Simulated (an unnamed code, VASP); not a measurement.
# Cross-check of BN between VASP and the unnamed code, part 2 of 3

One calculation is typed for both programs; each brings its own data sets. How far apart do they land? Of the first pair: The structure shown is the end of the unnamed-code relaxation below.

VASP 6.6.1 and the unnamed code.

So far: Set-up; the unnamed code: relaxation, PBE with D3(BJ).

**3. VASP: single point, PBE with D3(BJ), relaxed cell, pair 1**

Level of this step: PBE with D3(BJ); plane waves and PAW (B, N) (VASP).

The same cell, functional and mesh now go to VASP, with its own data sets.

Lines of VASP's logs that name or quote its potential files are left out.

INCAR

```
SYSTEM = BN
PREC = Accurate
ENCUT = 520
EDIFF = 1E-06
NELM = 120
ISMEAR = 0
SIGMA = 0.01
LREAL = .FALSE.
ALGO = Normal
GGA = PE
IVDW = 12
NBANDS = 36
LORBIT = 11
LWAVE = .FALSE.
LCHARG = .FALSE.
ISIF = 2
LDIPOL = .TRUE.
IDIPOL = 3
DIPOL = 0.5 0.5 0.286
LVHAR = .TRUE.
LASPH = .TRUE.
GGA_COMPAT = .FALSE.
EFERMI = MIDGAP
NELMDL = -8
KPAR = 2
```

POSCAR

```
BN
1.0
    2.5062467605      0.0000000000      0.0000000000
   -1.2531233803      2.1704733627      0.0000000000
    0.0000000000      0.0000000000     57.0999962000
B N
6 6
Direct
    0.3333333333      0.6666666667      0.1405388486
    0.6666666667      0.3333333333      0.1989003740
    0.3333333333      0.6666666667      0.2569169889
    0.6666666667      0.3333333333      0.3148869020
    0.3333333333      0.6666666667      0.3729035170
    0.6666666667      0.3333333333      0.4312650424
    0.6666666667      0.3333333333      0.1405103732
    0.3333333333      0.6666666667      0.1988982100
    0.6666666667      0.3333333333      0.2569166522
    0.3333333333      0.6666666667      0.3148872387
    0.6666666667      0.3333333333      0.3729056809
    0.3333333333      0.6666666667      0.4312935177
```

KPOINTS

```
Automatic mesh
0
Gamma
12 12 1
0 0 0
```

PAW data sets: B and N (PBE family, release 64).

Command:

```
$ mpirun -np 2 vasp_std
```

Numbers of over 12 decimals in the logs are rounded to 6 here.

What it wrote:

```text
[banner, memory and clock lines left out]
running    2 mpi-ranks, on    1 nodes
 distrk:  each k-point on    1 cores,    2 groups
 distr:  one band on    1 cores,    1 groups

 POSCAR found type information on POSCAR B N
 POSCAR found :  2 types and      12 ions
 LDA part: xc-table for (Slater+PW92), standard interpolation
|                                                                             |
|           W    W    AA    RRRRR   N    N  II  N    N   GGGG   !!!           |
|           W    W   A  A   R    R  NN   N  II  NN   N  G    G  !!!           |
|           W    W  A    A  R    R  N N  N  II  N N  N  G       !!!           |
|           W WW W  AAAAAA  RRRRR   N  N N  II  N  N N  G  GGG   !            |
|           WW  WW  A    A  R   R   N   NN  II  N   NN  G    G                |
|           W    W  A    A  R    R  N    N  II  N    N   GGGG   !!!           |
|                                                                             |
|     One of the lattice vectors is very long (>50 A), but AMIN is rather     |
|     large. This can spoil convergence since charge sloshing might occur     |
|     along the long lattice vector. If problems with convergence are         |
|     observed, try to decrease AMIN to a smaller value (e.g. 0.01).          |
|     Note: This warning only applies if the self-consistency cycle is        |
|     used.                                                                   |
|                                                                             |

 POSCAR, INCAR and KPOINTS ok, starting setup
 FFT: planning ... GRIDC
 FFT: planning ... GRID_SOFT
 FFT: planning ... GRID
 WAVECAR not read
 entering main loop
       N       E                     dE             d eps       ncg     rms          rms(c)
DAV:   1     0.398639427280E+03    0.39864E+03   -0.20056E+04  1448   0.107E+03
DAV:   2    -0.624825552267E+02   -0.46112E+03   -0.43053E+03  1996   0.271E+02
DAV:   3    -0.114781203274E+03   -0.52299E+02   -0.51812E+02  1740   0.101E+02
DAV:   4    -0.116230126756E+03   -0.14489E+01   -0.14455E+01  1724   0.201E+01
DAV:   5    -0.116269075510E+03   -0.38949E-01   -0.38922E-01  1804   0.296E+00
DAV:   6    -0.116270410165E+03   -0.13347E-02   -0.13342E-02  1768   0.599E-01
DAV:   7    -0.116270465474E+03   -0.55309E-04   -0.55302E-04  1828   0.109E-01
DAV:   8    -0.116270468034E+03   -0.25602E-05   -0.25598E-05  1708   0.241E-02    0.195E+01
DAV:   9    -0.106633121845E+03    0.96373E+01   -0.24451E+01  1624   0.233E+01    0.873E+00
DAV:  10    -0.105796344579E+03    0.83678E+00   -0.18844E+00  1732   0.636E+00    0.555E+00
DAV:  11    -0.105509498303E+03    0.28685E+00   -0.10759E+00  1740   0.457E+00    0.984E-01
DAV:  12    -0.105488925815E+03    0.20572E-01   -0.70632E-02  1656   0.129E+00    0.316E-01
DAV:  13    -0.105486256027E+03    0.26698E-02   -0.92309E-03  1788   0.435E-01    0.120E-01
DAV:  14    -0.105485084478E+03    0.11715E-02   -0.13573E-03  1720   0.200E-01    0.528E-02
[...]
DAV:  21    -0.105485739908E+03   -0.20892E-04   -0.69460E-07  1276   0.491E-03    0.195E-03
DAV:  22    -0.105485811947E+03   -0.72040E-04   -0.38305E-06  1300   0.788E-03    0.139E-03
DAV:  23    -0.105485815070E+03   -0.31225E-05   -0.21279E-07  1240   0.277E-03    0.563E-04
DAV:  24    -0.105485823586E+03   -0.85168E-05   -0.16054E-07  1076   0.196E-03    0.343E-04
DAV:  25    -0.105485827949E+03   -0.43630E-05   -0.69638E-08  1124   0.108E-03    0.210E-04
DAV:  26    -0.105485829610E+03   -0.16605E-05   -0.16008E-08  1204   0.553E-04    0.121E-04
DAV:  27    -0.105485830709E+03   -0.10994E-05   -0.45248E-09  1100   0.321E-04    0.598E-05
DAV:  28    -0.105485831198E+03   -0.48869E-06   -0.71040E-10  1072   0.213E-04
   1 F= -.10703372E+03 E0= -.10703372E+03  d E =0.000000E+00
```

Parts of OUTCAR (step 3):

```text
ion  position               nearest neighbor table
   1  0.333  0.667  0.141-   7 1.45   7 1.45   7 1.45
   2  0.667  0.333  0.199-   8 1.45   8 1.45   8 1.45
   3  0.333  0.667  0.257-   9 1.45   9 1.45   9 1.45
   4  0.667  0.333  0.315-  10 1.45  10 1.45  10 1.45
   5  0.333  0.667  0.373-  11 1.45  11 1.45  11 1.45
   6  0.667  0.333  0.431-  12 1.45  12 1.45  12 1.45
   7  0.667  0.333  0.141-   1 1.45   1 1.45   1 1.45
   8  0.333  0.667  0.199-   2 1.45   2 1.45   2 1.45
   9  0.667  0.333  0.257-   3 1.45   3 1.45   3 1.45
  10  0.333  0.667  0.315-   4 1.45   4 1.45   4 1.45
  11  0.667  0.333  0.373-   5 1.45   5 1.45   5 1.45
  12  0.333  0.667  0.431-   6 1.45   6 1.45   6 1.45

  LATTYP: Found a hexagonal cell.
 ALAT       =     2.5062467605
 C/A-ratio  =    22.7830703265

 Subroutine GETGRP returns: Found 12 space group operations
 (whereof  6 operations were pure point group operations)

The static configuration has the point symmetry C_3v.
 The point group associated with its full space group is D_3d.

 Found     19 irreducible k-points:

   k-points           NKPTS =     19   k-points in BZ     NKDIM =     19   number of bands    NBANDS=     36

   dimension x,y,z NGX =    20 NGY =   20 NGZ =  432
   dimension x,y,z NGXF=    40 NGYF=   40 NGZF=  864

   ENCUT  =  520.0 eV  38.22 Ry    6.18 a.u.   4.66  4.66106.17*2*pi/ulx,y,z

   NELECT =      48.0000    total number of electrons

 k-points in reciprocal lattice and weights: Automatic mesh
   0.00000000  0.00000000  0.00000000       0.007
   0.08333333  0.00000000  0.00000000       0.042
   0.16666667  0.00000000  0.00000000       0.042
   0.25000000  0.00000000  0.00000000       0.042
   0.33333333  0.00000000  0.00000000       0.042
   0.41666667  0.00000000  0.00000000       0.042
   0.50000000  0.00000000  0.00000000       0.021
   0.08333333  0.08333333  0.00000000       0.042
   0.16666667  0.08333333  0.00000000       0.083
[...]
0.33333333  0.25000000  0.00000000       0.083
   0.33333333  0.33333333  0.00000000       0.014

 dipolmoment           0.000000      0.000000     -0.000000 electrons x Angstroem

 average (electrostatic) potential at core
       1 -34.2797       2 -34.3064       3 -34.3085       4 -34.3085       5 -34.3064
       6 -34.2797       7 -70.1932       8 -70.2057       9 -70.2069      10 -70.2069
      11 -70.2057      12 -70.1932

 E-fermi :  -0.8810

 k-point     1 :       0.0000    0.0000    0.0000
  band No.  band energies     occupation
    ...
     20      -4.3449      2.00000
     21      -4.3326      2.00000
     22      -4.3326      2.00000
     23      -4.3321      2.00000
     24      -4.3321      2.00000
     25       1.9313      0.00000
     26       1.9884      0.00000
     27       2.6575      0.00000
     28       2.8064      0.00000
     29       2.8875      0.00000
    ...

 k-point     2 :       0.0833    0.0000    0.0000
  band No.  band energies     occupation
    ...
     20      -4.6245      2.00000
     21      -4.6128      2.00000
     22      -4.6018      2.00000
     23      -4.5897      2.00000
     24      -4.5890      2.00000
     25       2.1637      0.00000
     26       2.2156      0.00000
     27       2.8883      0.00000
     28       3.0283      0.00000
     29       3.1098      0.00000
    ...

 k-point     3 :       0.1667    0.0000    0.0000
  band No.  band energies     occupation
    ...
     20      -5.2547      2.00000
     21      -5.2411      2.00000
     22      -5.2280      2.00000
     23      -5.2158      2.00000
     24      -5.2145      2.00000
     25       2.8182      0.00000
     26       2.8634      0.00000
     27       3.5080      0.00000
     28       3.6908      0.00000
     29       3.7727      0.00000
    ...

 Edisp (eV)   -1.54789

  Total       0.30269     0.30269    -0.10103    -0.00000     0.00000     0.00000
  in kB       1.56134     1.56134    -0.52111    -0.00000     0.00000     0.00000
  external pressure =        0.87 kB  Pullay stress =        0.00 kB

  energy-cutoff  :      520.00
  volume of cell :      310.61
      direct lattice vectors                 reciprocal lattice vectors
     2.506246760  0.000000000  0.000000000     0.399003010  0.230364495  0.000000000
    -1.253123380  2.170473363  0.000000000     0.000000000  0.460728990  0.000000000
     0.000000000  0.000000000 57.099996200     0.000000000  0.000000000  0.017513136

 POSITION                                       TOTAL-FORCE (eV/Angst)
 -----------------------------------------------------------------------------------
     -0.00000      1.44698      8.02477         0.000000     -0.000000     -0.000112
      1.25312      0.72349     11.35721         0.000000      0.000000     -0.000133
     -0.00000      1.44698     14.66996         0.000000      0.000000     -0.000116
      1.25312      0.72349     17.98004        -0.000000     -0.000000      0.000116
     -0.00000      1.44698     21.29279        -0.000000     -0.000000      0.000133
      1.25312      0.72349     24.62523        -0.000000      0.000000      0.000112
      1.25312      0.72349      8.02314        -0.000000      0.000000     -0.000376
     -0.00000      1.44698     11.35709        -0.000000     -0.000000     -0.000022
      1.25312      0.72349     14.66994        -0.000000     -0.000000     -0.000024
     -0.00000      1.44698     17.98006        -0.000000      0.000000      0.000024
      1.25312      0.72349     21.29291         0.000000      0.000000      0.000022
     -0.00000      1.44698     24.62686         0.000000     -0.000000      0.000376
 -----------------------------------------------------------------------------------
    total drift:                               -0.000000      0.000000      0.000016

  FREE ENERGIE OF THE ION-ELECTRON SYSTEM (eV)
  ---------------------------------------------------
  free  energy   TOTEN  =      -107.0337214968 eV

  energy  without entropy=     -107.0337214968  energy(sigma->0) =     -107.03372150

 vacuum level on the upper side and lower side of the slab         2.838         2.838

 total charge
# of ion       s       p       d       tot
------------------------------------------
    1        0.743   1.423   0.000   2.167
    2        0.744   1.422   0.000   2.166
    3        0.744   1.422   0.000   2.166
    4        0.744   1.422   0.000   2.166
    5        0.744   1.422   0.000   2.166
    6        0.743   1.423   0.000   2.167
    7        1.225   2.795   0.000   4.020
    8        1.225   2.796   0.000   4.021
    9        1.225   2.796   0.000   4.021
   10        1.225   2.796   0.000   4.021
   11        1.225   2.796   0.000   4.021
   12        1.225   2.795   0.000   4.020
--------------------------------------------------
tot         11.812  25.307   0.000  37.119

[... 3 further parts left out ...]
```

The run ends at a pressure of 0.09 GPa, with forces up to 3.8e-4 eV/Å.

**4. Comparison**

Known differences besides the potentials themselves: fixed occupations in the unnamed code, narrow Gaussian smearing in VASP; the unnamed code cuts the interaction across the vacuum, VASP repeats the sheet with a dipole correction (LDIPOL); the cutoff is 420 eV in the unnamed code and 520 eV in VASP. Total energies have different zeros and are not compared.

Both answers:

| quantity | unnamed code | VASP | difference |
| --- | --- | --- | --- |
| gap on the k mesh (eV) | 4.280 | 4.277 | +0.003 |

A gap on the mesh is an upper bound, since the band edges may lie between its points. Where the cell holds vacuum, a pressure given here is an average over it and none of the material.

**5. The unnamed code: relaxation, PBE with D3(BJ)**

The two programs are compared at the cell with which this relaxation starts, whose forces are those of its first step.

The structure compared here is the start of the unnamed-code relaxation; VASP solves that cell, so the two are compared at the walk's first step.

input.yaml

```yaml
crystal:
  lattice:
    - [2.5, 0.0, 0.0]
    - [-1.25, 2.16506, 0.0]
    - [0.0, 0.0, 32.65]
  atoms:
    - { symbol: B, position: [0.333333, 0.666667, 0.245023] }
    - { symbol: "N", position: [0.666667, 0.333333, 0.245023] }
    - { symbol: B, position: [0.666667, 0.333333, 0.347014] }
    - { symbol: "N", position: [0.333333, 0.666667, 0.347014] }
    - { symbol: B, position: [0.333333, 0.666667, 0.449005] }
    - { symbol: "N", position: [0.666667, 0.333333, 0.449005] }
    - { symbol: B, position: [0.666667, 0.333333, 0.550995] }
    - { symbol: "N", position: [0.333333, 0.666667, 0.550995] }
    - { symbol: B, position: [0.333333, 0.666667, 0.652986] }
    - { symbol: "N", position: [0.666667, 0.333333, 0.652986] }
    - { symbol: B, position: [0.666667, 0.333333, 0.754977] }
    - { symbol: "N", position: [0.333333, 0.666667, 0.754977] }
  periodic: [true, true, false]
kpoints:
  mp_grid: { grid: [12, 12, 1] }
hamiltonian:
  xc: pbe
  dispersion: d3bj
  pseudopotentials: { kind: paw, paw: { folder: soft_1 } }
scf:
  occupations: { method: gaussian, width: 0.02 }
output:
  forces: true
  stress: true
  eigenvalues: true
relax:
  adjacent_minimum: "off"
  f_tol: 0.004
  max_steps: 80
  cell: { stress_2d_tol: 0.01 }
```

Command:

```
$ dft run input.yaml --threads 8 --pin off --max-ram 20480MiB --backend cpu --events-out ev --progress --plain --runs-dir out
```

What it wrote:

```text
[...]
- { symbol: B, position: [0.333333, 0.666667, 0.256913] }
    - { symbol: N, position: [0.666667, 0.333333, 0.256913] }
    - { symbol: B, position: [0.666667, 0.333333, 0.314891] }
    - { symbol: N, position: [0.333333, 0.666667, 0.314891] }
    - { symbol: B, position: [0.333333, 0.666667, 0.372906] }
    - { symbol: N, position: [0.666667, 0.333333, 0.372907] }
    - { symbol: B, position: [0.666667, 0.333333, 0.431263] }
    - { symbol: N, position: [0.333333, 0.666667, 0.431292] }
[key lines of the parts left out:]
SCF converged after 8 iterations
Free energy (F): -3256.038313 eV
Fermi energy:    -3.719052 eV
P = ½ c Tr σ = -0.0021 N/m
```

The job ended after 33 s (8 threads of Arm Neoverse V1, shared host; peak memory 1.1 GiB).

**6. VASP: single point, PBE with D3(BJ), start cell, pair 2**

The same cell, functional, mesh and smearing now go to VASP, with its own data sets.

Edit INCAR of step 3 so:

```diff
@@ -6,3 +6,3 @@
 ISMEAR = 0
-SIGMA = 0.01
+SIGMA = 0.02
 LREAL = .FALSE.
```

POSCAR

```
BN
1.0
    2.4999980000      0.0000000000      0.0000000000
   -1.2499990000      2.1650620000      0.0000000000
    0.0000000000      0.0000000000     57.0999960000
B N
6 6
Direct
    0.3333334103      0.6666668206      0.1401051061
    0.6666665897      0.3333331794      0.1984239544
    0.3333334103      0.6666668206      0.2567428026
    0.6666665897      0.3333331794      0.3150610904
    0.3333334103      0.6666668206      0.3733799386
    0.6666665897      0.3333331794      0.4316987868
    0.6666665897      0.3333331794      0.1401051061
    0.3333334103      0.6666668206      0.1984239544
    0.6666665897      0.3333331794      0.2567428026
    0.3333334103      0.6666668206      0.3150610904
    0.6666665897      0.3333331794      0.3733799386
    0.3333334103      0.6666668206      0.4316987868
```

KPOINTS is that of step 3.

Command:

```
$ mpirun -np 2 vasp_std
```

What it wrote:

```text
[banner, memory and clock lines left out]
running    2 mpi-ranks, on    1 nodes
[...]
LDA part: xc-table for (Slater+PW92), standard interpolation
 [... a notice as in an earlier step ...]

 POSCAR, INCAR and KPOINTS ok, starting setup
[...]
entering main loop
       N       E                     dE             d eps       ncg     rms          rms(c)
DAV:   1     0.403676414243E+03    0.40368E+03   -0.20131E+04  1448   0.107E+03
DAV:   2    -0.624154764894E+02   -0.46609E+03   -0.43492E+03  1964   0.273E+02
DAV:   3    -0.114952799076E+03   -0.52537E+02   -0.52059E+02  1704   0.101E+02
DAV:   4    -0.116389135619E+03   -0.14363E+01   -0.14326E+01  1784   0.202E+01
[...]
DAV:  26    -0.105476341681E+03   -0.28668E-05   -0.38967E-08  1152   0.125E-03    0.240E-04
DAV:  27    -0.105476343760E+03   -0.20785E-05   -0.23687E-08  1108   0.814E-04    0.309E-04
DAV:  28    -0.105476344305E+03   -0.54546E-06   -0.46819E-09  1160   0.484E-04
   1 F= -.10702703E+03 E0= -.10702703E+03  d E =0.000000E+00
```

(Continued in part 3 of 3.)

[Lines on the potential files, build, host, timing and source positions are cut from VASP's logs without a mark.]

[Logs are printed without paths, hosts, clocks, repeated set-up lines and the standing remarks that a program may print on its own settings, such as how far it seeks lower states.]

[Hosts, paths, dates, database ids (printed as entryN), source tags and the programs' standing remarks are cut or masked in the printed files.]

[VASP runs that did not converge can be left out without a line of their own.]
